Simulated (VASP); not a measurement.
# V3Ge (Pm-3m) in VASP: a series of runs

V3Ge is run at these levels: r2SCAN; tasks: single point, relaxation of cell and atoms.

All numbers are computed with VASP 6.6.1; they aren't measurements. Logs are shortened: lines on timing, memory, paths and dates and some standing lists are left out, and cuts for length are marked.

**1. The cell of the first run**

Symmetry: Pm-3m, No. 221, cubic system. The conventional cell has a = 3.773 Å, b = 3.773 Å, c = 3.773 Å, α = 90.00°, β = 90.00°, γ = 90.00°. Within 3.5 Å of Ge (site symmetry m-3m) lie 12 V at 2.67 Å. Within 3.5 Å of V (site symmetry 4/mmm) lie 4 Ge at 2.67 Å and 8 V at 2.67 Å.

**2. Single point, r2SCAN**

POSCAR

```
V3Ge
1.0
    3.7730360832      0.0000000000      0.0000000000
    0.0000000000      3.7730360832      0.0000000000
    0.0000000000      0.0000000000      3.7730360832
Ge V
1 3
Direct
    0.0000000000      0.0000000000      0.0000000000
    0.0000000000      0.5000000000      0.5000000000
    0.5000000000      0.0000000000      0.5000000000
    0.5000000000      0.5000000000      0.0000000000
```

INCAR.step1

```
SYSTEM = V3Ge
ALGO = Normal ; EDIFF = 1E-5
ENCUT = 550 ; GGA = PE
GGA_COMPAT = .FALSE. ; ISMEAR = -1
LASPH = .TRUE. ; LCHARG = .FALSE.
LREAL = .FALSE. ; LWAVE = .TRUE.
NBANDS = 34 ; NELM = 120
PREC = Accurate ; SIGMA = 0.1
```

INCAR.step2

```
SYSTEM = V3Ge
ALGO = Normal ; EDIFF = 1E-6
ENCUT = 550 ; GGA_COMPAT = .FALSE.
ISIF = 2 ; ISMEAR = -1
ISTART = 1 ; LASPH = .TRUE.
LCHARG = .FALSE. ; LMIXTAU = .TRUE.
LREAL = .FALSE. ; LWAVE = .FALSE.
METAGGA = R2SCAN ; NBANDS = 34
NELM = 120 ; PREC = Accurate
SIGMA = 0.1
```

KPOINTS

```
k-points
0
G
  9 9 9
  0 0 0
```

Potentials or basis: VASP PAW PBE potentials, release 64 (Ge_d, V_sv).

Launch:

```sh
> cat potpaw_PBE.64/Ge_d/POTCAR potpaw_PBE.64/V_sv/POTCAR > POTCAR
> cp INCAR.step1 INCAR
> mpirun -np 1 vasp_std > vasp.out
> cp INCAR.step2 INCAR
> mpirun -np 1 vasp_std > vasp.out
```

OUTCAR:

```text
SYSTEM = V3Ge
   EDIFF = 1E-6
   ENCUT = 550
   ISIF = 2
   ISMEAR = -1
   ISTART = 1
   LASPH = .TRUE.
   LREAL = .FALSE.
   METAGGA = R2SCAN
   NELM = 120
   PREC = Accurate

 ion  position               nearest neighbor table
   1  0.000  0.000  0.000-   2 2.67   3 2.67   4 2.67   2 2.67   3 2.67   2 2.67   4 2.67   2 2.67
                             3 2.67   4 2.67   3 2.67   4 2.67
   2  0.000  0.500  0.500-   1 2.67   3 2.67   4 2.67   1 2.67   4 2.67   1 2.67   3 2.67   1 2.67
                             3 2.67   4 2.67   4 2.67   3 2.67
   3  0.500  0.000  0.500-   1 2.67   2 2.67   4 2.67   1 2.67   4 2.67   2 2.67   4 2.67   4 2.67
                             1 2.67   2 2.67   1 2.67   2 2.67
   4  0.500  0.500  0.000-   1 2.67   2 2.67   3 2.67   2 2.67   3 2.67   1 2.67   3 2.67   3 2.67
                             1 2.67   2 2.67   2 2.67   1 2.67

  LATTYP: Found a simple cubic cell.
 ALAT       =     3.7730360832

  Lattice vectors:

 A1 = (   3.7730360832,   0.0000000000,   0.0000000000)
 A2 = (   0.0000000000,   3.7730360832,   0.0000000000)
 A3 = (   0.0000000000,   0.0000000000,   3.7730360832)

Analysis of symmetry for initial positions (statically):
=====================================================================
 Subroutine PRICEL returns:
 Original cell was already a primitive cell.

 Routine SETGRP: Setting up the symmetry group for a
 simple cubic supercell.

 Subroutine GETGRP returns: Found 48 space group operations
 (whereof 48 operations were pure point group operations)
 out of a pool of 48 trial point group operations.

The static configuration has the point symmetry O_h .

Analysis of symmetry for dynamics (positions and initial velocities):
=====================================================================
 Subroutine PRICEL returns:
 Original cell was already a primitive cell.

 Routine SETGRP: Setting up the symmetry group for a
 simple cubic supercell.

 Subroutine GETGRP returns: Found 48 space group operations
 (whereof 48 operations were pure point group operations)
 out of a pool of 48 trial point group operations.

The dynamic configuration has the point symmetry O_h .

 Subroutine INISYM returns: Found 48 space group operations
 (whereof 48 operations are pure point group operations),
 and found     1 'primitive' translations

----------------------------------------------------------------------------------------

                                     Primitive cell

  volume of cell :      53.7122

  direct lattice vectors                    reciprocal lattice vectors
     3.773036083  0.000000000  0.000000000     0.265038547  0.000000000  0.000000000
     0.000000000  3.773036083  0.000000000     0.000000000  0.265038547  0.000000000
     0.000000000  0.000000000  3.773036083     0.000000000  0.000000000  0.265038547

  length of vectors
     3.773036083  3.773036083  3.773036083     0.265038547  0.265038547  0.265038547

  position of ions in fractional coordinates (direct lattice)
     0.000000000  0.000000000  0.000000000
     0.000000000  0.500000000  0.500000000
     0.500000000  0.000000000  0.500000000
     0.500000000  0.500000000  0.000000000

  ion indices of the primitive-cell ions
   primitive index   ion index
                 1           1
                 2           2
                 3           3
                 4           4

----------------------------------------------------------------------------------------

 KPOINTS: k-points

Automatic generation of k-mesh.
 Grid dimensions read from file:
 generate k-points for:    9    9    9

 Generating k-lattice:

  Cartesian coordinates                     Fractional coordinates (reciprocal lattice)
     0.029448727  0.000000000  0.000000000     0.111111111  0.000000000  0.000000000
     0.000000000  0.029448727  0.000000000     0.000000000  0.111111111  0.000000000
     0.000000000  0.000000000  0.029448727     0.000000000  0.000000000  0.111111111

  Length of vectors
     0.029448727  0.029448727  0.029448727

  Shift w.r.t. Gamma in fractional coordinates (k-lattice)
     0.000000000  0.000000000  0.000000000

 Subroutine IBZKPT returns following result:
 ===========================================

 Found     35 irreducible k-points:

 Following reciprocal coordinates:
            Coordinates               Weight
  0.000000  0.000000  0.000000      1.000000
  0.111111  0.000000  0.000000      6.000000
  0.222222  0.000000  0.000000      6.000000
  0.333333  0.000000  0.000000      6.000000
  0.444444  0.000000  0.000000      6.000000
  0.111111  0.111111  0.000000     12.000000
[... 16 lines left out ...]
  0.333333  0.333333  0.111111     24.000000
  0.444444  0.333333  0.111111     48.000000
 [... further k-points ...]
   k-points           NKPTS =     35   k-points in BZ     NKDIM =     35   number of bands    NBANDS=     34
   number of dos      NEDOS =    301   number of ions     NIONS =      4
   total plane-waves  NPLWV =  27000
   dimension x,y,z NGX =    30 NGY =   30 NGZ =   30
   dimension x,y,z NGXF=    60 NGYF=   60 NGZF=   60
   ions per type =               1   3
   NGX,Y,Z   is equivalent  to a cutoff of  13.22, 13.22, 13.22 a.u.
   NGXF,Y,Z  is equivalent  to a cutoff of  26.44, 26.44, 26.44 a.u.
 SYSTEM =  V3Ge
   PREC   = accura    normal or accurate (medium, high low for compatibility)
   ISTART =      1    job   : 0-new  1-cont  2-samecut
   ICHARG =      0    charge: 1-file 2-atom 10-const
   ISPIN  =      1    spin polarized calculation?
   LNONCOLLINEAR =      F non collinear calculations
   LSORBIT =      F    spin-orbit coupling
   LASPH  =      T    aspherical Exc in radial PAW
   ENCUT  =  550.0 eV  40.42 Ry    6.36 a.u.   7.21  7.21  7.21*2*pi/ulx,y,z
   NELM   =    120;   NELMIN=  2; NELMDL=  0     # of ELM steps
   EDIFF  = 0.1E-05   stopping-criterion for ELM
   LREAL  =      F    real-space projection
   EDIFFG = 0.1E-04   stopping-criterion for IOM
   NSW    =      0    number of steps for IOM
   IBRION =     -1    ionic relax: 0-MD 1-quasi-New 2-CG
   NFREE  =      0    steps in history (QN), initial steepest desc. (CG)
   ISIF   =      2    stress and relaxation
   ISYM   =      2    0-nonsym 1-usesym 2-fastsym
   POTIM  = 0.5000    time-step for ionic-motion
   TEBEG  =    0.0;   TEEND  =   0.0 temperature during run
   PSTRESS=    0.0 pullay stress
   NELECT =      53.0000    total number of electrons
   NUPDOWN=      -1.0000    fix difference up-down
   EMIN   =  10.00;   EMAX   =-10.00  energy-range for DOS
   EFERMI =   0.00;   METHOD = LEGACY
   ISMEAR =    -1;   SIGMA  =   0.10  broadening in eV -4-tet -1-fermi 0-gaus
   EFERMI_NEDOS =   21; number of points for ismear=-14 and -15
   IALGO  =     38    algorithm
   IMIX   =      4    mixing-type and parameters
     AMIX     =   0.40;   BMIX     =  1.00
     AMIX_MAG =   1.60;   BMIX_MAG =  1.00
  volume/ion in A,a.u.               =      13.43        90.62
  Fermi-wavevector in a.u.,A,eV,Ry     =   1.629831  3.079933 36.141810  2.656348
  Thomas-Fermi vector in A             =   2.722232
   LORBIT       =      0    0 simple, 1 ext, 2 COOP (PROOUT), +10 PAW based schemes
   METAGGA = R2SCAN    functional components
   LHFCALC =     F    Hartree Fock is set to
   AEXX    =    0.0000 exact exchange contribution
   IVDW    =     0    specifies the selected vdW correction
   LEPSILON=     F    determine dielectric tensor
   LRPA    =     F    only Hartree local field effects (RPA)
 non-spin polarized calculation
  energy-cutoff  :      550.00
  volume of cell :       53.71
 maximum number of plane-waves:      1584
 NGX is ok and might be reduce to    30
   NGX = 15   NGY = 15   NGZ = 15

 number of electron      52.9999973 magnetization

 Free energy of the ion-electron system (eV)
  ---------------------------------------------------
  ext. energy  EPLUGINS =         0.00000000
  ---------------------------------------------------
  free energy    TOTEN  =       -57.42087744 eV

  energy without entropy =      -57.27760744  energy(sigma->0) =      -57.34924244

 E-fermi :  10.0774     XC(G=0): -14.1786

 val. band max:       10.0722166878   @ k =   0.4444   0.4444   0.1111
 cond. band min:      10.0993640451   @ k =   0.3333   0.0000   0.0000
 fundamental gap:      0.0271473573
 Fermi energy:        10.0773620432

 k-point     1 :       0.0000    0.0000    0.0000
  band No.  band energies     occupation
      1     -56.4597      2.00000
      2     -56.2628      2.00000
      3     -56.2628      2.00000
      4     -29.4147      2.00000
      5     -29.4147      2.00000
      6     -29.4147      2.00000
[... 26 lines left out ...]
     33      13.3114      0.00000
     34      13.7429      0.00000

 k-point     2 :       0.1111    0.0000    0.0000
  band No.  band energies     occupation
      1     -56.4544      2.00000
      2     -56.2680      2.00000
      3     -56.2627      2.00000
      4     -29.4037      2.00000
      5     -29.4037      2.00000
      6     -29.3998      2.00000
[... 26 lines left out ...]
     33      13.1986      0.00000
     34      13.6436      0.00000

 k-point     3 :       0.2222    0.0000    0.0000
  band No.  band energies     occupation
      1     -56.4394      2.00000
      2     -56.2829      2.00000
      3     -56.2625      2.00000
      4     -29.3733      2.00000
      5     -29.3733      2.00000
      6     -29.3574      2.00000
[... 26 lines left out ...]
     33      13.0324      0.00000
     34      13.6989      0.00000
[... 704 lines left out ...]
 k-point    23 :       0.3333    0.3333    0.1111
  band No.  band energies     occupation
      1     -56.3803      2.00000
      2     -56.3112      2.00000
      3     -56.2914      2.00000
      4     -29.4113      2.00000
      5     -29.3148      2.00000
      6     -29.2487      2.00000
[... 26 lines left out ...]
     33      12.5106      0.00000
     34      12.8922      0.00000

 k-point    24 :       0.4444    0.3333    0.1111
  band No.  band energies     occupation
      1     -56.3623      2.00000
      2     -56.3241      2.00000
      3     -56.2961      2.00000
      4     -29.4109      2.00000
      5     -29.3220      2.00000
      6     -29.2522      2.00000
[... 26 lines left out ...]
     33      12.3281      0.00000
     34      12.7013      0.00000

 [... further k-points ...]
[... 5 lines left out ...]
  --------------------------------------------------------------------------------------
  -------------------------------------------------------------------------------------
  Total        0.1472398      0.1472398      0.1472398      0.0000000      0.0000000     -0.0000000
  in kB        4.3920059      4.3920059      4.3920059      0.0000000      0.0000000     -0.0000000
  external PRESSURE =       4.3920059 kB  Pullay stress =       0.0000000 kB

 VOLUME and BASIS-vectors are now :
 -----------------------------------------------------------------------------
  energy-cutoff  :      550.00
  volume of cell :       53.71
      direct lattice vectors                 reciprocal lattice vectors
     3.773036083  0.000000000  0.000000000     0.265038547  0.000000000  0.000000000
     0.000000000  3.773036083  0.000000000     0.000000000  0.265038547  0.000000000
     0.000000000  0.000000000  3.773036083     0.000000000  0.000000000  0.265038547

 POSITION                                       TOTAL-FORCE (eV/Angst)
 -----------------------------------------------------------------------------------
      0.00000      0.00000      0.00000         0.000000      0.000000      0.000000
      0.00000      1.88652      1.88652         0.000000      0.000000      0.000000
      1.88652      0.00000      1.88652         0.000000      0.000000      0.000000
      1.88652      1.88652      0.00000         0.000000      0.000000      0.000000
 -----------------------------------------------------------------------------------
    total drift:                                0.000000      0.000000     -0.000000

  FREE ENERGIE OF THE ION-ELECTRON SYSTEM (eV)
  ---------------------------------------------------
  free  energy   TOTEN  =       -57.4208774385 eV

  energy  without entropy=      -57.2776074371  energy(sigma->0) =      -57.34924244
```

Wall time 5.3 min (1 thread of Oxide Virtual Turin-like, shared host); peak memory 0.17 GiB.

Results:

- Free energy: -57.4209 eV
- Pressure: 0.4 GPa
- Band gap on the k mesh: zero (an odd number of electrons rules out a gap without spin polarisation)

Caveat: the PAW data sets were made with another functional, which shifts forces and pressure a little.

**3. Relaxation of cell and atoms, r2SCAN**

This run uses another cell than the first one, of 14.24 Å³/atom.

POSCAR

```
V3Ge
1.0
    3.8472095100      0.0000000000      0.0000000000
    0.0000000000      3.8472095100      0.0000000000
    0.0000000000      0.0000000000      3.8472095100
Ge V
1 3
Direct
    0.0000000000      0.0000000000      0.0000000000
    0.0000000000      0.5000000000      0.5000000000
    0.5000000000      0.0000000000      0.5000000000
    0.5000000000      0.5000000000      0.0000000000
```

INCAR.step1

```
ALGO = Normal ; EDIFF = 1E-5
EDIFFG = -0.005 ; ENCUT = 550
GGA = PE ; GGA_COMPAT = F
IBRION = 2 ; ISIF = 3
ISMEAR = -1 ; LASPH = T
LCHARG = F ; LREAL = F
LWAVE = T ; NELM = 120
NELMIN = 4 ; NSW = 100
PREC = Accurate ; SIGMA = 0.1
```

INCAR.step2

```
ALGO = Normal ; EDIFF = 1E-7
EDIFFG = -0.01 ; ENCUT = 550
GGA_COMPAT = F ; IBRION = 2
ISIF = 3 ; ISMEAR = -1
ISTART = 1 ; LASPH = T
LCHARG = F ; LMIXTAU = T
LREAL = F ; LWAVE = F
METAGGA = R2SCAN ; NELM = 120
NELMIN = 4 ; NSW = 100
PREC = Accurate ; SIGMA = 0.1
```

KPOINTS

```
k-points
0
Gamma
  9 9 9
```

Potentials or basis: VASP PAW PBE potentials, release 64 (Ge_d, V_sv).

Launch:

```sh
> cat potpaw_PBE.64/Ge_d/POTCAR potpaw_PBE.64/V_sv/POTCAR > POTCAR
> cp INCAR.step1 INCAR
> mpirun -np 1 vasp_std > vasp.out
> cp INCAR.step2 INCAR
> mpirun -np 1 vasp_std > vasp.out
```

It took 25 min on 1 thread of Oxide Virtual Turin-like, shared host; peak memory 0.19 GiB.

It converged, with:

```
Free energy                           : -57.4221 eV
Relaxed volume                        : 13.45 Å³/atom
Relaxed cell                          : a = 3.775 Å, b = 3.775 Å, c = 3.775 Å, α = 90.00°, β = 90.00°, γ = 90.00°
Space group after relaxing (to 0.1 Å) : Pm-3m (No. 221)
Energy gained by relaxing             : 24.4 meV/atom
Ionic steps                           : 4
Pressure after relaxing               : 0.0 GPa
Band gap on the k mesh                : zero (an odd number of electrons rules out a gap without spin polarisation)
```

The path:
```tsv
step	energy change (eV)	largest force (eV/Å)	pressure (GPa)	volume (Å³)
1	0.0000	0.0000	-9.56	56.94
2	0.0640	0.0000	15.24	50.23
3	-0.0974	0.0000	-0.16	53.88
4	-0.0975	0.0000	0.03	53.82
```

Final structure:
```cif
data_structure
_symmetry_space_group_name_H-M 'P 1'
_symmetry_Int_Tables_number 1
_cell_length_a 3.7755
_cell_length_b 3.7755
_cell_length_c 3.7755
_cell_angle_alpha 90.000
_cell_angle_beta 90.000
_cell_angle_gamma 90.000
_cell_volume 53.82
loop_
_atom_site_label
_atom_site_type_symbol
_atom_site_fract_x
_atom_site_fract_y
_atom_site_fract_z
_atom_site_occupancy
Ge1 Ge 0.00000 0.00000 0.00000 1
V1 V 0.00000 0.50000 0.50000 1
V2 V 0.50000 0.00000 0.50000 1
V3 V 0.50000 0.50000 0.00000 1
```

Levels at points of the mesh, in eV from the Fermi level:
```csv
k point,band 23,band 24,band 25,band 26,band 27,band 28,band 29,band 30,band 31
"(0.00, 0.00, 0.00)",-2.11,-2.11,-0.48,-0.48,-0.48,1.35,1.35,1.35,2.89
```

Caveat: the PAW data sets were made with another functional, which shifts forces and pressure a little.

The gap in the log of VASP goes by the Fermi energy; the results here count the filled bands.